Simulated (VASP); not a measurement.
These are AM05 GGA, VASP's PBE PAW potentials (set 64) (plane waves; VASP) values and carry that method's errors.

A VASP calculation is set up with these files.

**POSCAR**
```
KTaO3
1
    3.9900000000     0.0000000000     0.0000000000
    0.0000000000     3.9900000000     0.0000000000
    0.0000000000     0.0000000000     3.9900000000
K Ta O
1 1 3
Direct
  0.0000000000   0.0000000000   0.0000000000
  0.5000000000   0.5000000000   0.5000000000
  0.5000000000   0.0000000000   0.5000000000
  0.0000000000   0.5000000000   0.5000000000
  0.5000000000   0.5000000000   0.0000000000
```

**INCAR**
```
LWAVE = F
NELM = 100   # most electronic steps
ENCUT = 520   # plane-wave cut-off (eV)
SIGMA = 0.05   # width (eV)
IBRION = 2   # conjugate gradients
LASPH = T   # aspherical one-centre terms
EDIFFG = -0.02   # ionic stop
ISMEAR = 0   # Gaussian
ALGO = Normal   # blocked Davidson
PREC = Accurate
LCHARG = F
LREAL = F
ISIF = 3   # ions, shape and volume
EDIFF = 1E-6   # SCF stop (eV)
SYSTEM = KTaO3
LMAXMIX = 6   # l cut-off of mixed one-centre charges
NSW = 60   # most ionic steps
GGA = AM   # AM05
```

**KPOINTS**
```
Automatic mesh
0
Gamma
5 5 5
0 0 0
```

POTCAR, in this order: K_sv Ta_pv O (PBE.64 set). Program: vasp_std.

What VASP printed:

File OSZICAR:
```
       N       E                     dE             d eps       ncg     rms          rms(c)
DAV:   1     0.325680218986E+03    0.32568E+03   -0.21747E+04   460   0.169E+03
DAV:   2    -0.331259786589E+02   -0.35881E+03   -0.35272E+03   588   0.448E+02
DAV:   3    -0.491096852009E+02   -0.15984E+02   -0.15953E+02   565   0.941E+01
DAV:   4    -0.495199353345E+02   -0.41025E+00   -0.41007E+00   825   0.127E+01
DAV:   5    -0.495214512774E+02   -0.15159E-02   -0.15159E-02   579   0.752E-01    0.356E+01
DAV:   6    -0.420700003674E+02    0.74515E+01   -0.38421E+01   570   0.438E+01    0.145E+01
DAV:   7    -0.419074176414E+02    0.16258E+00   -0.21070E+00   616   0.981E+00    0.914E+00
DAV:   8    -0.418525639306E+02    0.54854E-01   -0.35529E-01   581   0.508E+00    0.124E+00
DAV:   9    -0.418462951913E+02    0.62687E-02   -0.26580E-02   612   0.119E+00    0.226E-01
DAV:  10    -0.418458648264E+02    0.43036E-03   -0.76752E-03   648   0.666E-01    0.510E-02
DAV:  11    -0.418459379456E+02   -0.73119E-04   -0.36834E-04   626   0.158E-01    0.400E-02
DAV:  12    -0.418459808205E+02   -0.42875E-04   -0.69869E-05   643   0.607E-02    0.924E-03
DAV:  13    -0.418459806893E+02    0.13120E-06   -0.76229E-06   633   0.183E-02
   1 F= -.41845981E+02 E0= -.41845981E+02  d E =-.418460E+02
       N       E                     dE             d eps       ncg     rms          rms(c)
DAV:   1    -0.418531038158E+02   -0.71230E-02   -0.21459E-01   516   0.448E+00    0.791E-01
DAV:   2    -0.418471002775E+02    0.60035E-02   -0.20906E-02   537   0.107E+00    0.372E-01
DAV:   3    -0.418459203860E+02    0.11799E-02   -0.21048E-03   599   0.448E-01    0.131E-01
DAV:   4    -0.418457988052E+02    0.12158E-03   -0.75018E-04   653   0.184E-01    0.731E-02
DAV:   5    -0.418458076279E+02   -0.88227E-05   -0.56034E-05   771   0.447E-02    0.173E-02
DAV:   6    -0.418458071334E+02    0.49457E-06   -0.12834E-05   659   0.240E-02    0.612E-03
DAV:   7    -0.418458065535E+02    0.57989E-06   -0.78258E-07   401   0.604E-03
   2 F= -.41845807E+02 E0= -.41845807E+02  d E =0.174136E-03
       N       E                     dE             d eps       ncg     rms          rms(c)
DAV:   1    -0.418485738456E+02   -0.27667E-02   -0.68816E-02   516   0.253E+00    0.447E-01
DAV:   2    -0.418466453471E+02    0.19285E-02   -0.66906E-03   523   0.605E-01    0.210E-01
DAV:   3    -0.418462683454E+02    0.37700E-03   -0.67314E-04   592   0.254E-01    0.715E-02
DAV:   4    -0.418462332165E+02    0.35129E-04   -0.23300E-04   667   0.103E-01    0.398E-02
DAV:   5    -0.418462405242E+02   -0.73077E-05   -0.18272E-05   780   0.254E-02    0.912E-03
DAV:   6    -0.418462421434E+02   -0.16192E-05   -0.39340E-06   637   0.134E-02    0.349E-03
DAV:   7    -0.418462426031E+02   -0.45964E-06   -0.22758E-07   328   0.339E-03
   3 F= -.41846243E+02 E0= -.41846243E+02  d E =-.261914E-03
```

### OUTCAR
```
------------------------ aborting loop because EDIFF is reached ----------------------------------------
  FORCE on cell =-STRESS in cart. coord.  units (eV):
  Direction    XX          YY          ZZ          XY          YZ          ZX
  --------------------------------------------------------------------------------------
  Total       -0.0005967     -0.0005967     -0.0005967     -0.0000000     -0.0000000      0.0000000
  in kB       -0.0150128     -0.0150128     -0.0150128     -0.0000000     -0.0000000      0.0000000
  external PRESSURE =      -0.0150128 kB  Pullay stress =       0.0000000 kB
  volume of cell :       63.68
      direct lattice vectors                 reciprocal lattice vectors
     3.993402179 -0.000000000 -0.000000000     0.250413045 -0.000000000 -0.000000000
     0.000000000  3.993402179 -0.000000000     0.000000000  0.250413045 -0.000000000
     0.000000000  0.000000000  3.993402179     0.000000000  0.000000000  0.250413045
 POSITION                                       TOTAL-FORCE (eV/Angst)
 -----------------------------------------------------------------------------------
      0.00000      0.00000      0.00000        -0.000000     -0.000000      0.000000
      1.99670      1.99670      1.99670         0.000000      0.000000      0.000000
      1.99670      0.00000      1.99670         0.000000      0.000000      0.000000
      0.00000      1.99670      1.99670         0.000000      0.000000      0.000000
      1.99670      1.99670     -0.00000        -0.000000     -0.000000      0.000000
 -----------------------------------------------------------------------------------
    total drift:                                0.000000      0.000000     -0.000000
  FREE ENERGIE OF THE ION-ELECTRON SYSTEM (eV)
  ---------------------------------------------------
  free  energy   TOTEN  =       -41.8462426031 eV

  energy  without entropy=      -41.8462426031  energy(sigma->0) =      -41.84624260

 reached required accuracy - stopping structural energy minimisation
```
(Selected blocks of OUTCAR.)

**CONTCAR**
```
KTaO3
   1.00000000000000
     3.9934021788739180   -0.0000000000000000   -0.0000000000000000
     0.0000000000000000    3.9934021788739180   -0.0000000000000000
     0.0000000000000000    0.0000000000000000    3.9934021788739180
  K               Ta              O
     1     1     3
Direct
     0.0000000000000000    0.0000000000000000    0.0000000000000000
     0.5000000000000000    0.5000000000000000    0.5000000000000000
     0.5000000000000000    0.0000000000000000    0.5000000000000000
     0.0000000000000000    0.5000000000000000    0.5000000000000000
     0.5000000000000000    0.5000000000000000    0.0000000000000000
```

OUTCAR:
```
 val. band max:        1.5875325371   @ k =   0.4000   0.4000   0.4000

 cond. band min:       3.7807237398   @ k =   0.0000   0.0000   0.0000


 Fermi energy:         1.8504415555

 k-point     1 :       0.0000    0.0000    0.0000
  band No.  band energies     occupation
      1     -32.4316      2.00000
      2     -32.4316      2.00000
      3     -32.4316      2.00000
      4     -25.4097      2.00000
      5     -15.7129      2.00000
      6     -14.9879      2.00000
      7     -14.9879      2.00000
      8      -9.0715      2.00000
      9      -9.0715      2.00000
     10      -9.0715      2.00000
     11      -0.7413      2.00000
     12      -0.7413      2.00000
     13      -0.7413      2.00000
     14       0.6376      2.00000
     15       0.6376      2.00000
     16       0.6376      2.00000
     17       1.0778      2.00000
     18       1.0778      2.00000
     19       1.0778      2.00000
     20       3.7807      0.00000
     21       3.7807      0.00000
     22       3.7807      0.00000
     23       8.2745      0.00000

 k-point     2 :       0.2000    0.0000    0.0000
  band No.  band energies     occupation
      1     -32.4623      2.00000
      2     -32.4304      2.00000
      3     -32.4304      2.00000
      4     -25.3998      2.00000
      5     -15.6273      2.00000
      6     -14.9794      2.00000
      7     -14.7610      2.00000
      8      -9.0581      2.00000
      9      -9.0581      2.00000
     10      -9.0199      2.00000
     11      -1.7098      2.00000
     12      -0.7849      2.00000
     13      -0.7849      2.00000
     14       0.0926      2.00000
     15       0.0926      2.00000
     16       0.2369      2.00000
     17       0.4711      2.00000
     18       0.9425      2.00000
     19       0.9425      2.00000
     20       3.8337      0.00000
     21       4.8643      0.00000
     22       4.8643      0.00000
     23       8.4580      0.00000

 k-point     3 :       0.4000    0.0000    0.0000
...
```

Unless said otherwise, spin-orbit coupling is left out, though it shifts the bands of the heavy elements here.

The compound is KTaO3 in the cubic perovskite structure. This run relaxes it. Symmetry was kept, so distortions that lower it aren't found. The start is an ideal cell with a = 3.99 Å. The 5×5×5 mesh leaves out the zone corner R (0.5, 0.5, 0.5), where the valence band has its top, so the printed band edges give too wide a gap.
